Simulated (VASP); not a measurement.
These are modified Becke-Johnson potential (mBJ) with spin-orbit coupling, VASP's PBE PAW potentials (set 64) (plane waves; VASP) values and carry that method's errors.

VASP ran on this input.

File KPOINTS:
```
Regular mesh
0
Gamma
8 8 8
```

### POSCAR
```
YN
1
    0.0000000000     2.4490712125     2.4490712125
    2.4490712125     0.0000000000     2.4490712125
    2.4490712125     2.4490712125     0.0000000000
Y N
1 1
Direct
  0.0000000000   0.0000000000   0.0000000000
  0.5000000000   0.5000000000   0.5000000000
```

### INCAR
```
SYSTEM = YN
PREC = Accurate
ENCUT = 450
EDIFF = 1E-6
NELM = 200
ALGO = Normal
LREAL = .FALSE.
LASPH = .TRUE.
ISMEAR = 0
SIGMA = 0.05
METAGGA = MBJ
LMIXTAU = .TRUE.
LMAXMIX = 4
LWAVE = .FALSE.
LCHARG = .FALSE.
ISIF = 0
LSORBIT = .TRUE.
MAGMOM = 0 0 0 0 0 0
GGA_COMPAT = .FALSE.
```

KPOINTS_OPT:
```
k-points along high-symmetry lines
11
Line-mode
Reciprocal
  0.000000   0.000000   0.000000 ! GAMMA
  0.500000   0.000000   0.500000 ! X

  0.500000   0.000000   0.500000 ! X
  0.625000   0.250000   0.625000 ! U

  0.375000   0.375000   0.750000 ! K
  0.000000   0.000000   0.000000 ! GAMMA

  0.000000   0.000000   0.000000 ! GAMMA
  0.500000   0.500000   0.500000 ! L

  0.500000   0.500000   0.500000 ! L
  0.500000   0.250000   0.750000 ! W

  0.500000   0.250000   0.750000 ! W
  0.500000   0.000000   0.500000 ! X
```

POTCAR, in this order: Y_sv N (PBE.64 set). Program: vasp_ncl. Read from the step before: WAVECAR.

The run wrote:

### OUTCAR
```
 ion  position               nearest neighbor table
   1  0.000  0.000  0.000-   2 2.45   2 2.45   2 2.45   2 2.45   2 2.45   2 2.45
   2  0.500  0.500  0.500-   1 2.45   1 2.45   1 2.45   1 2.45   1 2.45   1 2.45
  LATTYP: Found a face centered cubic cell.
 ALAT       =     4.8981424250
 Subroutine PRICEL returns:
 Original cell was already a primitive cell.
 Subroutine GETGRP returns: Found 48 space group operations
The static configuration has the point symmetry O_h .
The dynamic configuration has the point symmetry O_h .
The overall configuration has the point symmetry O_h .
 Subroutine INISYM returns: Found 48 space group operations
 Subroutine IBZKPT returns following result:
 Found     29 irreducible k-points:

 Following reciprocal coordinates:
            Coordinates               Weight
  0.000000  0.000000  0.000000      1.000000
  0.125000  0.000000  0.000000      8.000000
  0.250000  0.000000  0.000000      8.000000
  0.375000  0.000000  0.000000      8.000000
  0.500000  0.000000  0.000000      4.000000
  0.125000  0.125000  0.000000      6.000000
  0.250000  0.125000  0.000000     24.000000
  0.375000  0.125000  0.000000     24.000000
  0.500000  0.125000  0.000000     24.000000
 -0.375000  0.125000  0.000000     24.000000
 -0.250000  0.125000  0.000000     24.000000
 -0.125000  0.125000  0.000000     12.000000
  0.250000  0.250000  0.000000      6.000000
  0.375000  0.250000  0.000000     24.000000
  0.500000  0.250000  0.000000     24.000000
 -0.375000  0.250000  0.000000     24.000000
 -0.250000  0.250000  0.000000     12.000000
  0.375000  0.375000  0.000000      6.000000
  0.500000  0.375000  0.000000     24.000000
 -0.375000  0.375000  0.000000     12.000000
  0.500000  0.500000  0.000000      3.000000
  0.375000  0.250000  0.125000     24.000000
  0.500000  0.250000  0.125000     48.000000
...
```

### OSZICAR
```
       N       E                     dE             d eps       ncg     rms          rms(c)
DAV:   1     0.161496291302E+03    0.16150E+03   -0.12393E+00  1632   0.110E+01    0.212E+00
DAV:   2     0.161340907596E+03   -0.15538E+00   -0.99630E-01  1408   0.954E+00    0.453E+00
DAV:   3     0.161201514442E+03   -0.13939E+00   -0.11805E-01  1952   0.203E+00    0.600E+00
DAV:   4     0.160978338369E+03   -0.22318E+00   -0.85051E-03  1528   0.788E-01    0.676E+00
DAV:   5     0.162518484427E+03    0.15401E+01   -0.86400E-01  1656   0.587E+00    0.108E+00
DAV:   6     0.162567845430E+03    0.49361E-01   -0.80991E-02  1536   0.260E+00    0.844E-01
DAV:   7     0.162546150194E+03   -0.21695E-01   -0.36274E-03  1928   0.380E-01    0.703E-01
DAV:   8     0.162709782699E+03    0.16363E+00   -0.65678E-03  1592   0.704E-01    0.123E+00
DAV:   9     0.162322886249E+03   -0.38690E+00   -0.16147E-02  1992   0.101E+00    0.536E-01
DAV:  10     0.162415758084E+03    0.92872E-01   -0.67610E-03  1424   0.752E-01    0.342E-01
DAV:  11     0.162388126210E+03   -0.27632E-01   -0.10526E-03  1608   0.303E-01    0.284E-01
DAV:  12     0.162483720248E+03    0.95594E-01   -0.30715E-03  1528   0.446E-01    0.503E-01
DAV:  13     0.162520560481E+03    0.36840E-01   -0.10582E-03  1408   0.338E-01    0.582E-01
DAV:  14     0.162481456139E+03   -0.39104E-01   -0.28910E-04  1832   0.170E-01    0.416E-01
DAV:  15     0.162459567088E+03   -0.21889E-01   -0.11859E-04  1936   0.120E-01    0.325E-01
DAV:  16     0.162447213220E+03   -0.12354E-01   -0.38023E-05  2024   0.526E-02    0.276E-01
DAV:  17     0.162424150062E+03   -0.23063E-01   -0.77923E-05  1904   0.716E-02    0.194E-01
DAV:  18     0.162399203854E+03   -0.24946E-01   -0.58439E-05  1968   0.598E-02    0.133E-01
DAV:  19     0.162378252430E+03   -0.20951E-01   -0.53058E-05  1760   0.594E-02    0.579E-02
DAV:  20     0.162373469464E+03   -0.47830E-02   -0.14259E-05  1928   0.399E-02    0.404E-02
DAV:  21     0.162370304646E+03   -0.31648E-02   -0.36654E-06  1608   0.161E-02    0.128E-02
DAV:  22     0.162371257590E+03    0.95294E-03   -0.30351E-06  1416   0.180E-02    0.498E-03
DAV:  23     0.162370436989E+03   -0.82060E-03   -0.35965E-07   808   0.621E-03    0.128E-03
DAV:  24     0.162370338703E+03   -0.98286E-04   -0.10661E-07   792   0.316E-03    0.456E-04
DAV:  25     0.162370517096E+03    0.17839E-03   -0.61042E-08   776   0.188E-03    0.728E-04
DAV:  26     0.162370481605E+03   -0.35490E-04   -0.26717E-08   784   0.147E-03    0.513E-04
DAV:  27     0.162370477249E+03   -0.43568E-05   -0.94797E-09   776   0.608E-04    0.531E-04
DAV:  28     0.162370464711E+03   -0.12537E-04   -0.45490E-09   736   0.426E-04    0.427E-04
DAV:  29     0.162370469753E+03    0.50414E-05   -0.26938E-09   744   0.336E-04    0.491E-04
DAV:  30     0.162370438746E+03   -0.31007E-04   -0.24887E-09   736   0.492E-04    0.223E-04
DAV:  31     0.162370399609E+03   -0.39137E-04   -0.16204E-09   744   0.331E-04    0.573E-05
DAV:  32     0.162370380509E+03   -0.19099E-04   -0.56789E-10   744   0.167E-04    0.741E-05
DAV:  33     0.162370382737E+03    0.22271E-05   -0.20912E-10   728   0.107E-04    0.618E-05
DAV:  34     0.162370378721E+03   -0.40151E-05   -0.92606E-11   744   0.657E-05    0.653E-05
DAV:  35     0.162370379397E+03    0.67544E-06   -0.30882E-11   744   0.395E-05
   1 F= 0.16237038E+03 E0= 0.16237038E+03  d E =-.399485E-13  mag=     0.0000    -0.0000     0.0000
       N       E                     dE             ncg
       N       E                     dE             ncg
       N       E                     dE             ncg
```

**OUTCAR**
```
------------------------ aborting loop because EDIFF is reached ----------------------------------------
  volume of cell :       29.38
      direct lattice vectors                 reciprocal lattice vectors
     0.000000000  2.449071212  2.449071212    -0.204159029  0.204159029  0.204159029
     2.449071212  0.000000000  2.449071212     0.204159029 -0.204159029  0.204159029
     2.449071212  2.449071212  0.000000000     0.204159029  0.204159029 -0.204159029
 POSITION                                       TOTAL-FORCE (eV/Angst)
 -----------------------------------------------------------------------------------
      0.00000      0.00000      0.00000        -0.000000      0.000000     -0.000000
      2.44907      2.44907      2.44907         0.000000      0.000000      0.000000
 -----------------------------------------------------------------------------------
    total drift:                               -0.000000     -0.000000     -0.000000
  FREE ENERGIE OF THE ION-ELECTRON SYSTEM (eV)
  ---------------------------------------------------
  free  energy   TOTEN  =       162.3703793969 eV

  energy  without entropy=      162.3703793969  energy(sigma->0) =      162.37037940

     CMBJ =    1.0000

     CMBJA=   -0.0120

     CMBJB=    1.0230

     CMBJE=    0.5000

    CMBJ =    1.2916

 Ion:    1  E_soc:     -0.0891465

 Ion:    2  E_soc:     -0.0001255
```
(Selected blocks of OUTCAR.)

### OUTCAR
```
 val. band max:        4.2454423729   @ k =   0.0000   0.0000   0.0000

 cond. band min:       5.3486308322   @ k =   0.5000   0.5000   0.0000


 Fermi energy:         4.4785620280

 k-point     1 :       0.0000    0.0000    0.0000
  band No.  band energies     occupation
      1     -36.8381      1.00000
      2     -36.8381      1.00000
      3     -17.4212      1.00000
      4     -17.4212      1.00000
      5     -15.9654      1.00000
      6     -15.9654      1.00000
      7     -15.9654      1.00000
      8     -15.9654      1.00000
      9      -9.1756      1.00000
     10      -9.1756      1.00000
     11       4.1942      1.00000
     12       4.1942      1.00000
     13       4.2454      1.00000
     14       4.2454      1.00000
     15       4.2454      1.00000
     16       4.2454      1.00000
     17       7.9477      0.00000
     18       7.9477      0.00000
     19       7.9477      0.00000
     20       7.9477      0.00000
     21       8.0075      0.00000
     22       8.0075      0.00000
     23       9.5095      0.00000
     24       9.5095      0.00000

 k-point     2 :       0.1250    0.0000    0.0000
  band No.  band energies     occupation
      1     -36.8221      1.00000
      2     -36.8221      1.00000
      3     -17.4799      1.00000
      4     -17.4799      1.00000
      5     -16.0906      1.00000
      6     -16.0906      1.00000
      7     -15.9761      1.00000
      8     -15.9761      1.00000
      9      -8.9416      1.00000
     10      -8.9416      1.00000
     11       3.4714      1.00000
     12       3.4714      1.00000
     13       3.7390      1.00000
     14       3.7390      1.00000
     15       3.7610      1.00000
     16       3.7610      1.00000
     17       8.1302      0.00000
     18       8.1302      0.00000
     19       8.3018      0.00000
     20       8.3018      0.00000
     21       8.3372      0.00000
     22       8.3372      0.00000
     23      10.2718      0.00000
     24      10.2718      0.00000
...
```

mBJ is a potential without an energy functional, so only the levels count.

The compound is YN in the rock salt structure. It was relaxed first. The cell's shape comes from a PBE relaxation.
